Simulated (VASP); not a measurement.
# YSb under strain, part 2 of 4

Aim: follow the pressure of YSb through compression, expansion and shear. All runs use LDA. Left out of this account: 1 further run (fields: a reference on another mesh). The start is a cell from a database of measured crystal structures.

VASP 6.6.1; LDA; plane waves and PAW (Y_sv, Sb).

Still holding for the runs below: Spin-orbit coupling is off here; with elements this heavy it splits and shifts levels by tenths of an eV or more.

So far, pressure (GPa): step 2 (bands, cell as listed) -3.12.

## 3. Bands, volume times 1.04

The cell is expanded evenly, with fractional positions held.

Input file INCAR:

```
SYSTEM = YSb
PREC = Accurate
ENCUT = 400
EDIFF = 1E-06
NELM = 100
ISMEAR = -1
SIGMA = 0.05
LREAL = .FALSE.
ALGO = Normal
GGA = CA
NBANDS = 20
LASPH = .TRUE.
LORBIT = 11
LWAVE = .FALSE.
LCHARG = .FALSE.
KPAR = 2
```

Input file POSCAR:

```
YSb
1.0
    0.0000000000      3.1228105724      3.1228105724
    3.1228105724      0.0000000000      3.1228105724
    3.1228105724      3.1228105724      0.0000000000
Y Sb
1 1
Direct
    0.5000000000      0.5000000000      0.5000000000
    0.0000000000      0.0000000000      0.0000000000
```

Input file KPOINTS:

```
Automatic mesh
0
Gamma
11 11 11
0 0 0
```

Input file KPOINTS_OPT:

```
Line mode
16
Line-mode
Reciprocal
  0.00000000   0.00000000   0.00000000 GAMMA
  0.50000000   0.00000000   0.50000000 X

  0.50000000   0.00000000   0.50000000 X
  0.50000000   0.25000000   0.75000000 W

  0.50000000   0.25000000   0.75000000 W
  0.37500000   0.37500000   0.75000000 K

  0.37500000   0.37500000   0.75000000 K
  0.00000000   0.00000000   0.00000000 GAMMA

  0.00000000   0.00000000   0.00000000 GAMMA
  0.50000000   0.50000000   0.50000000 L

  0.50000000   0.50000000   0.50000000 L
  0.62500000   0.25000000   0.62500000 U

  0.62500000   0.25000000   0.62500000 U
  0.50000000   0.25000000   0.75000000 W

  0.50000000   0.25000000   0.75000000 W
  0.50000000   0.50000000   0.50000000 L

  0.50000000   0.50000000   0.50000000 L
  0.37500000   0.37500000   0.75000000 K

  0.62500000   0.25000000   0.62500000 U
  0.50000000   0.00000000   0.50000000 X
```

The projector-augmented-wave data sets are Y_sv and Sb (LDA family, release 64).

Launch:

```
> mpirun -np 2 vasp_std
```

The program printed:

```text
[... set-up lines as in an earlier step ...]
 entering main loop
       N       E                     dE             d eps       ncg     rms          rms(c)
DAV:   1     0.495537137105E+02    0.49554E+02   -0.54716E+03  2256   0.562E+02
DAV:   2    -0.111664942154E+02   -0.60720E+02   -0.57888E+02  2944   0.155E+02
DAV:   3    -0.149233671773E+02   -0.37569E+01   -0.36933E+01  3300   0.268E+01
DAV:   4    -0.150597163706E+02   -0.13635E+00   -0.13604E+00  2976   0.461E+00
DAV:   5    -0.150619053177E+02   -0.21889E-02   -0.21888E-02  2772   0.522E-01    0.239E+01
DAV:   6    -0.142327171804E+02    0.82919E+00   -0.41572E-01  2364   0.418E+00    0.175E+01
DAV:   7    -0.141699332098E+02    0.62784E-01   -0.26899E-01  2832   0.313E+00    0.451E+00
DAV:   8    -0.141467647683E+02    0.23168E-01   -0.86188E-02  2328   0.179E+00    0.579E-01
DAV:   9    -0.141437095555E+02    0.30552E-02   -0.67094E-03  2416   0.545E-01    0.351E-01
DAV:  10    -0.141437481528E+02   -0.38597E-04   -0.50306E-04  2748   0.143E-01    0.334E-01
DAV:  11    -0.141437266153E+02    0.21538E-04   -0.11044E-04  2456   0.688E-02    0.241E-02
DAV:  12    -0.141437259797E+02    0.63560E-06   -0.89653E-06  2544   0.174E-02
   1 F= -.14143726E+02 E0= -.14142242E+02  d E =-.296756E-02
 Start KPOINTS_OPT (optional k-point list driver)
k-point batch [1-56\160]
       N       E                     dE             ncg
DAV:   1    -0.619154827318E+04   -0.28414E+05     2272
DAV:   2    -0.953723439591E+04   -0.33457E+04     2940
DAV:   3    -0.975639702539E+04   -0.21916E+03     3472
DAV:   4    -0.976256569643E+04   -0.61687E+01     2748
DAV:   5    -0.976267684917E+04   -0.11115E+00     2804
DAV:   6    -0.976268079932E+04   -0.39501E-02     2964
DAV:   7    -0.976268085687E+04   -0.57548E-04     2828
DAV:   8    -0.976268085933E+04   -0.24614E-05     2032
DAV:   9    -0.976268085944E+04   -0.10413E-06     1520
[...]
k-point batch [113-160\160]
       N       E                     dE             ncg
DAV:   1    -0.158252063683E+04   -0.27002E+05     1960
DAV:   2    -0.448619145838E+04   -0.29037E+04     2556
DAV:   3    -0.467682892607E+04   -0.19064E+03     2912
DAV:   4    -0.468330460533E+04   -0.64757E+01     2424
DAV:   5    -0.468344064832E+04   -0.13604E+00     2336
DAV:   6    -0.468344457530E+04   -0.39270E-02     2592
DAV:   7    -0.468344463502E+04   -0.59725E-04     2424
DAV:   8    -0.468344463653E+04   -0.15049E-05     1732
DAV:   9    -0.468344463663E+04   -0.10591E-06     1464
```

Run time: 2.3 min. Hardware: 2 MPI ranks of AMD EPYC 7R43, shared host; peak memory 0.35 GiB.

Parts of OUTCAR (step 3):

```text
  LATTYP: Found a face centered cubic cell.
 ALAT       =     6.2456211448

The static configuration has the point symmetry O_h .

 Found     56 irreducible k-points:

   dimension x,y,z NGX =    30 NGY =   30 NGZ =   30
   dimension x,y,z NGXF=    60 NGYF=   60 NGZF=   60

   ENCUT  =  400.0 eV  29.40 Ry    5.42 a.u.   7.20  7.20  7.20*2*pi/ulx,y,z

   NELECT =      16.0000    total number of electrons

 E-fermi :   4.8190

 k-point     1 :       0.0000    0.0000    0.0000
  band No.  band energies     occupation
      1     -37.9884      2.00000
      2     -18.0634      2.00000
      3     -18.0634      2.00000
      4     -18.0634      2.00000
      5      -5.0019      2.00000
      6       5.4582      0.00001
      7       5.4582      0.00001
      8       5.4582      0.00001
      9       5.8054      0.00000
     10       5.8054      0.00000
    ...

 k-point     2 :       0.0909    0.0000    0.0000
  band No.  band energies     occupation
    ...
      2     -18.0707      2.00000
      3     -18.0637      2.00000
      4     -18.0637      2.00000
      5      -4.9194      2.00000
      6       4.5568      1.98950
      7       4.8800      0.45590
      8       4.8800      0.45590
      9       5.9652      0.00000
     10       5.9652      0.00000
     11       6.1684      0.00000
    ...

  Total       -1.9597044     -1.9597044     -1.9597044      0.0000000      0.0000000     -0.0000000
  in kB      -51.5506594    -51.5506594    -51.5506594      0.0000000      0.0000000     -0.0000000
  external PRESSURE =     -51.5506594 kB  Pullay stress =       0.0000000 kB

  energy-cutoff  :      400.00
  volume of cell :       60.91
      direct lattice vectors                 reciprocal lattice vectors
     0.000000000  3.122810572  3.122810572    -0.160112177  0.160112177  0.160112177
     3.122810572  0.000000000  3.122810572     0.160112177 -0.160112177  0.160112177
     3.122810572  3.122810572  0.000000000     0.160112177  0.160112177 -0.160112177

 POSITION                                       TOTAL-FORCE (eV/Angst)
 -----------------------------------------------------------------------------------
      3.12281      3.12281      3.12281        -0.000000     -0.000000      0.000000
      0.00000      0.00000      0.00000         0.000000      0.000000     -0.000000
 -----------------------------------------------------------------------------------
    total drift:                                0.000000     -0.000000      0.000000

  FREE ENERGIE OF THE ION-ELECTRON SYSTEM (eV)
  ---------------------------------------------------
  free  energy   TOTEN  =       -14.1437259797 eV

  energy  without entropy=      -14.1407584244  energy(sigma->0) =      -14.14224220

 total charge
# of ion       s       p       d       f       tot
--------------------------------------------------
    1        2.171   6.282   0.924   0.024   9.401
    2        1.124   1.439   0.013   0.000   2.575
--------------------------------------------------
tot          3.295   7.721   0.936   0.024  11.976

[... 3 parts as in an earlier step ...]

[... 6 further parts left out ...]
```

Numbers from this step:

```
free energy (TOTEN)     : -14.14 eV
energy at zero smearing : -14.14 eV
Fermi energy            : 4.819 eV
pressure                : -5.155 GPa
```

Electronic bands along the path, in eV, zero at the Fermi level; # counts the bands kept:

| point | #1 | #2 | #3 | #4 | #5 | #6 | #7 | #8 |
| --- | --- | --- | --- | --- | --- | --- | --- | --- |
| Γ | -9.82 | 0.64 | 0.64 | 0.64 | 0.99 | 0.99 | 0.99 | 1.58 |
| 0.47 of the way | -9.23 | -2.44 | -0.55 | -0.55 | 0.21 | 1.90 | 2.95 | 2.95 |
| X | -8.72 | -2.86 | -0.78 | -0.78 | -0.47 | 2.37 | 2.61 | 3.30 |
| 0.47 of the way | -8.63 | -2.77 | -1.64 | -1.57 | 0.67 | 2.50 | 3.11 | 3.31 |
| W | -8.52 | -2.39 | -2.39 | -2.26 | 2.17 | 2.17 | 2.55 | 3.31 |
| 0.47 of the way | -8.54 | -2.58 | -2.56 | -1.76 | 1.44 | 2.68 | 2.84 | 3.31 |
| K | -8.55 | -2.66 | -2.65 | -1.36 | 0.94 | 2.91 | 3.26 | 3.32 |
| 0.53 of the way | -9.12 | -2.57 | -1.32 | -1.27 | 1.53 | 2.22 | 2.51 | 2.61 |
| Γ | -9.82 | 0.64 | 0.64 | 0.64 | 0.99 | 0.99 | 0.99 | 1.58 |
| 0.47 of the way | -9.31 | -2.15 | -0.98 | -0.98 | 1.62 | 1.62 | 1.64 | 3.92 |
| L | -8.45 | -4.16 | -1.79 | -1.79 | 2.69 | 2.69 | 2.90 | 3.27 |
| 0.53 of the way | -8.48 | -3.67 | -2.12 | -1.65 | 1.92 | 2.69 | 2.76 | 4.18 |
| U | -8.55 | -2.66 | -2.65 | -1.36 | 0.94 | 2.91 | 3.26 | 3.32 |
| 0.47 of the way | -8.54 | -2.59 | -2.58 | -1.68 | 1.34 | 2.73 | 2.91 | 3.32 |
| W | -8.52 | -2.39 | -2.39 | -2.26 | 2.17 | 2.17 | 2.55 | 3.31 |
| 0.53 of the way | -8.48 | -3.66 | -2.09 | -1.70 | 2.22 | 2.24 | 2.92 | 4.21 |
| L | -8.45 | -4.16 | -1.79 | -1.79 | 2.69 | 2.69 | 2.90 | 3.27 |
| 0.53 of the way | -8.48 | -3.67 | -2.12 | -1.65 | 1.92 | 2.69 | 2.76 | 4.18 |
| K | -8.55 | -2.66 | -2.65 | -1.36 | 0.94 | 2.91 | 3.26 | 3.32 |
| jump to U | -8.55 | -2.66 | -2.65 | -1.36 | 0.94 | 2.91 | 3.26 | 3.32 |
| 0.53 of the way | -8.67 | -2.82 | -1.60 | -0.97 | 0.14 | 2.72 | 2.94 | 3.21 |
| X | -8.72 | -2.86 | -0.78 | -0.78 | -0.47 | 2.37 | 2.61 | 3.30 |

Of the projections kept (Y, Sb), the largest for each band there; the rest of the weight can lie on other orbitals:

| point | #1 | #2 | #3 | #4 | #5 | #6 | #7 | #8 |
| --- | --- | --- | --- | --- | --- | --- | --- | --- |
| Γ | Sb 0.89 | Sb 0.80 | Sb 0.80 | Sb 0.80 | Y 0.96 | Y 0.96 | Y 0.96 | Y 0.94 |
| X | Sb 0.89 | Sb 0.53 | Sb 0.65 | Sb 0.65 | Y 0.94 | Y 0.95 | Y 0.87 | Y 1.00 |
| W | Sb 0.90 | Y 0.50 | Y 0.50 | Sb 0.53 | Y 0.86 | Y 0.86 | Y 0.93 | Y 1.00 |
| K | Sb 0.90 | Sb 0.51 | Sb 0.52 | Sb 0.53 | Y 0.87 | Y 1.00 | Y 0.90 | Y 0.95 |
| Γ | Sb 0.89 | Sb 0.80 | Sb 0.80 | Sb 0.80 | Y 0.96 | Y 0.96 | Y 0.96 | Y 0.94 |
| L | Sb 0.90 | Sb 0.52 | Y 0.53 | Y 0.53 | Y 0.99 | Y 0.99 | Y 0.96 | Y 0.63 |

 The pressure is -5.16 GPa.

For the pressure, step 2 gave -3.12 GPa; this run, with cell volume +4.0 %, gives -5.16 GPa.

## 4. Bands, volume times 1.08

The cell is expanded evenly, with fractional positions held.

INCAR is that of step 3.

Input file POSCAR:

```
YSb
1.0
    0.0000000000      3.1623440170      3.1623440170
    3.1623440170      0.0000000000      3.1623440170
    3.1623440170      3.1623440170      0.0000000000
Y Sb
1 1
Direct
    0.5000000000      0.5000000000      0.5000000000
    0.0000000000      0.0000000000      0.0000000000
```

KPOINTS is that of step 3.

KPOINTS_OPT is that of step 3.

Launch:

```
> mpirun -np 2 vasp_std
```

The program printed:

```text
[... set-up lines as in an earlier step ...]
 entering main loop
       N       E                     dE             d eps       ncg     rms          rms(c)
DAV:   1     0.484811864247E+02    0.48481E+02   -0.55661E+03  2248   0.562E+02
DAV:   2    -0.111191698624E+02   -0.59600E+02   -0.56779E+02  2980   0.155E+02
DAV:   3    -0.149266173358E+02   -0.38074E+01   -0.37458E+01  3352   0.263E+01
DAV:   4    -0.150381264506E+02   -0.11151E+00   -0.11126E+00  2948   0.416E+00
DAV:   5    -0.150398153394E+02   -0.16889E-02   -0.16888E-02  2744   0.480E-01    0.224E+01
DAV:   6    -0.141512105474E+02    0.88860E+00   -0.43611E-01  2380   0.425E+00    0.168E+01
DAV:   7    -0.140804049025E+02    0.70806E-01   -0.26658E-01  2832   0.307E+00    0.492E+00
DAV:   8    -0.140605352014E+02    0.19870E-01   -0.86607E-02  2332   0.175E+00    0.595E-01
DAV:   9    -0.140562040127E+02    0.43312E-02   -0.71360E-03  2368   0.580E-01    0.365E-01
DAV:  10    -0.140562280750E+02   -0.24062E-04   -0.61478E-04  2676   0.170E-01    0.355E-01
DAV:  11    -0.140561927118E+02    0.35363E-04   -0.14525E-04  2488   0.777E-02    0.270E-02
DAV:  12    -0.140561911000E+02    0.16118E-05   -0.15510E-05  2544   0.229E-02    0.208E-02
DAV:  13    -0.140561901965E+02    0.90345E-06   -0.15180E-06  2744   0.806E-03
   1 F= -.14056190E+02 E0= -.14054674E+02  d E =-.303164E-02
 Start KPOINTS_OPT (optional k-point list driver)
k-point batch [1-56\160]
       N       E                     dE             ncg
DAV:   1    -0.648975715906E+04   -0.27776E+05     2240
DAV:   2    -0.982247776520E+04   -0.33327E+04     2956
DAV:   3    -0.100510428932E+05   -0.22857E+03     3440
DAV:   4    -0.100574134507E+05   -0.63706E+01     2844
DAV:   5    -0.100575180058E+05   -0.10456E+00     2776
DAV:   6    -0.100575216306E+05   -0.36249E-02     3032
DAV:   7    -0.100575216772E+05   -0.46588E-04     2812
DAV:   8    -0.100575216786E+05   -0.13766E-05     2012
DAV:   9    -0.100575216787E+05   -0.12879E-06     1508
[...]
k-point batch [113-160\160]
       N       E                     dE             ncg
DAV:   1    -0.197121666804E+04   -0.26771E+05     1960
DAV:   2    -0.483446741955E+04   -0.28633E+04     2560
DAV:   3    -0.502609158631E+04   -0.19162E+03     2912
DAV:   4    -0.503175319038E+04   -0.56616E+01     2448
DAV:   5    -0.503187138285E+04   -0.11819E+00     2308
DAV:   6    -0.503187494079E+04   -0.35579E-02     2636
DAV:   7    -0.503187501374E+04   -0.72956E-04     2400
DAV:   8    -0.503187501578E+04   -0.20352E-05     1744
DAV:   9    -0.503187501591E+04   -0.13562E-06     1428
```

Run time: 2.2 min. Hardware: 2 MPI ranks; peak memory 0.34 GiB.

OUTCAR, selected parts (step 4):

```text
  LATTYP: Found a face centered cubic cell.
 ALAT       =     6.3246880340

The static configuration has the point symmetry O_h .

 Found     56 irreducible k-points:

   ENCUT  =  400.0 eV  29.40 Ry    5.42 a.u.   7.29  7.29  7.29*2*pi/ulx,y,z

   NELECT =      16.0000    total number of electrons

 E-fermi :   4.5433

 k-point     1 :       0.0000    0.0000    0.0000
  band No.  band energies     occupation
      1     -38.4163      2.00000
      2     -18.4783      2.00000
      3     -18.4783      2.00000
      4     -18.4783      2.00000
      5      -5.1539      2.00000
      6       5.1103      0.00002
      7       5.1103      0.00002
      8       5.1103      0.00002
      9       5.5141      0.00000
     10       5.5141      0.00000
    ...

 k-point     2 :       0.0909    0.0000    0.0000
  band No.  band energies     occupation
    ...
      4     -18.4787      2.00000
      5      -5.0768      2.00000
      6       4.2468      1.99469
      7       4.5719      0.72178
      8       4.5719      0.72178
      9       5.6627      0.00000
     10       5.6627      0.00000
     11       5.8368      0.00000
     12       6.6576      0.00000
     13       6.6576      0.00000
    ...

  Total       -2.6846515     -2.6846515     -2.6846515      0.0000000     -0.0000000      0.0000000
  in kB      -68.0050507    -68.0050507    -68.0050507      0.0000000     -0.0000000      0.0000000
  external PRESSURE =     -68.0050507 kB  Pullay stress =       0.0000000 kB

  energy-cutoff  :      400.00
  volume of cell :       63.25
      direct lattice vectors                 reciprocal lattice vectors
     0.000000000  3.162344017  3.162344017    -0.158110565  0.158110565  0.158110565
     3.162344017  0.000000000  3.162344017     0.158110565 -0.158110565  0.158110565
     3.162344017  3.162344017  0.000000000     0.158110565  0.158110565 -0.158110565

 POSITION                                       TOTAL-FORCE (eV/Angst)
 -----------------------------------------------------------------------------------
      3.16234      3.16234      3.16234        -0.000000     -0.000000     -0.000000
      0.00000      0.00000      0.00000         0.000000      0.000000      0.000000
 -----------------------------------------------------------------------------------
    total drift:                                0.000000     -0.000000      0.000000

  FREE ENERGIE OF THE ION-ELECTRON SYSTEM (eV)
  ---------------------------------------------------
  free  energy   TOTEN  =       -14.0561901965 eV

  energy  without entropy=      -14.0531585516  energy(sigma->0) =      -14.05467437

 total charge
# of ion       s       p       d       f       tot
--------------------------------------------------
    1        2.168   6.259   0.886   0.022   9.336
    2        1.124   1.421   0.011   0.000   2.555
--------------------------------------------------
tot          3.292   7.680   0.897   0.022  11.891

[... 4 parts as in an earlier step ...]

[... 6 further parts left out ...]
```

This step gave:

```yaml
scf_cycles: 13
free_energy_toten: -14.06 eV
energy_at_zero_smearing: -14.05 eV
fermi_energy: 4.543 eV
pressure: -6.801 GPa
```

Electronic bands along the path, in eV, zero at the Fermi level; # counts the bands kept:

| point | #1 | #2 | #3 | #4 | #5 | #6 | #7 | #8 |
| --- | --- | --- | --- | --- | --- | --- | --- | --- |
| Γ | -9.70 | 0.57 | 0.57 | 0.57 | 0.97 | 0.97 | 0.97 | 1.52 |
| 0.47 of the way | -9.15 | -2.40 | -0.56 | -0.56 | 0.23 | 1.82 | 2.81 | 2.81 |
| X | -8.65 | -2.82 | -0.81 | -0.81 | -0.41 | 2.26 | 2.42 | 3.15 |
| 0.53 of the way | -8.56 | -2.69 | -1.72 | -1.70 | 0.84 | 2.37 | 2.91 | 3.15 |
| W | -8.48 | -2.35 | -2.35 | -2.22 | 2.09 | 2.09 | 2.40 | 3.16 |
| 0.47 of the way | -8.49 | -2.53 | -2.51 | -1.73 | 1.39 | 2.57 | 2.69 | 3.16 |
| K | -8.50 | -2.61 | -2.60 | -1.35 | 0.91 | 2.79 | 3.08 | 3.17 |
| 0.47 of the way | -8.89 | -2.85 | -1.49 | -1.44 | 1.64 | 2.30 | 2.59 | 2.64 |
| Γ | -9.70 | 0.57 | 0.57 | 0.57 | 0.97 | 0.97 | 0.97 | 1.52 |
| 0.47 of the way | -9.22 | -2.13 | -0.96 | -0.96 | 1.56 | 1.57 | 1.57 | 3.74 |
| L | -8.43 | -4.05 | -1.75 | -1.75 | 2.57 | 2.57 | 2.77 | 3.18 |
| 0.53 of the way | -8.45 | -3.58 | -2.07 | -1.61 | 1.85 | 2.58 | 2.63 | 3.98 |
| U | -8.50 | -2.61 | -2.60 | -1.35 | 0.91 | 2.79 | 3.08 | 3.17 |
| 0.47 of the way | -8.49 | -2.54 | -2.53 | -1.66 | 1.29 | 2.62 | 2.75 | 3.16 |
| W | -8.48 | -2.35 | -2.35 | -2.22 | 2.09 | 2.09 | 2.40 | 3.16 |
| 0.47 of the way | -8.45 | -3.44 | -2.10 | -1.67 | 2.03 | 2.12 | 2.82 | 3.97 |
| L | -8.43 | -4.05 | -1.75 | -1.75 | 2.57 | 2.57 | 2.77 | 3.18 |
| 0.47 of the way | -8.44 | -3.69 | -2.00 | -1.64 | 1.98 | 2.57 | 2.61 | 3.99 |
| K | -8.50 | -2.61 | -2.60 | -1.35 | 0.91 | 2.79 | 3.08 | 3.17 |
| jump to U | -8.50 | -2.61 | -2.60 | -1.35 | 0.91 | 2.79 | 3.08 | 3.17 |
| 0.47 of the way | -8.60 | -2.76 | -1.71 | -1.02 | 0.24 | 2.69 | 2.83 | 3.04 |
| X | -8.65 | -2.82 | -0.81 | -0.81 | -0.41 | 2.26 | 2.42 | 3.15 |

Of the projections kept (Y, Sb), the largest for each band there; the rest of the weight can lie on other orbitals:

| point | #1 | #2 | #3 | #4 | #5 | #6 | #7 | #8 |
| --- | --- | --- | --- | --- | --- | --- | --- | --- |
| Γ | Sb 0.90 | Sb 0.81 | Sb 0.81 | Sb 0.81 | Y 0.96 | Y 0.96 | Y 0.96 | Y 0.95 |
| X | Sb 0.90 | Sb 0.54 | Sb 0.66 | Sb 0.66 | Y 0.95 | Y 0.95 | Y 0.87 | Y 1.00 |
| W | Sb 0.91 | Sb 0.51 | Sb 0.51 | Sb 0.54 | Y 0.87 | Y 0.87 | Y 0.93 | Y 1.00 |
| K | Sb 0.90 | Sb 0.51 | Sb 0.53 | Sb 0.54 | Y 0.88 | Y 1.00 | Y 0.90 | Y 0.95 |
| Γ | Sb 0.90 | Sb 0.81 | Sb 0.81 | Sb 0.81 | Y 0.96 | Y 0.96 | Y 0.96 | Y 0.95 |
| L | Sb 0.91 | Sb 0.52 | Y 0.53 | Y 0.53 | Y 0.99 | Y 0.99 | Y 0.96 | Y 0.63 |

The electronic bands as a text plot (rows in eV, shown from -8.0 to 6.4 only):

```
    6.1 |              *    *                    *  *   *
    5.5 |    *      *    *** ***      * ****    *      ***
    4.9 |  *  *         *  ***       * *   *****     **   *****
    4.3 | *    *****     **   * *   * *      *       *      *  **
    3.7 |           *****      *   *    *  ************* *****
    3.1 |*   ****************    **  *   **   *******   *    ****
    2.5 | ***   *************** *   *   ************ ********* **
    1.9 |*******     **    ******* *  **    *    *****     *
    1.3 |**         *  * **   ********       ** *           **
    0.7 |***       *    *        **            *              *
    0.1 |******   *             ** *                           *
   -0.5 | * ******             **   **                          *
   -1.1 |  *    ***           **    * *        *             ****
   -1.7 |          **  ******* *     * ******** ** **********  *
   -2.3 |   *        *******  *       *     *** ******     ****
   -2.9 |    ********   ***  *                **   **        ****
   -3.5 |                  **          **   **       *     **
   -4.1 |                                ***          *****
   -4.7 |
   -5.3 |
   -5.9 |
   -6.5 |
   -7.1 |
   -7.7 |
         Γ       X    W  K        Γ      L     U  W     L   K|U X
```

 The pressure is -6.80 GPa.

Of the bands kept, 4 cross the Fermi level on this path.

(Continued in part 3 of 4.)

[Lines on the potential files, build, host, timing and source positions are cut from VASP's logs without a mark.]

[Logs are printed without paths, hosts, clocks, repeated set-up lines and the standing remarks that a program may print on its own settings, such as how far it seeks lower states.]

[Hosts, paths, dates, database ids (printed as entryN), source tags and the programs' standing remarks are cut or masked in the printed files.]

[A measured line is paired with the nearest computed mode of its activity, which favours agreement.]

[In band tables of VASP the shares of atoms and orbitals are scaled to a sum of 1 inside the atoms' spheres.]
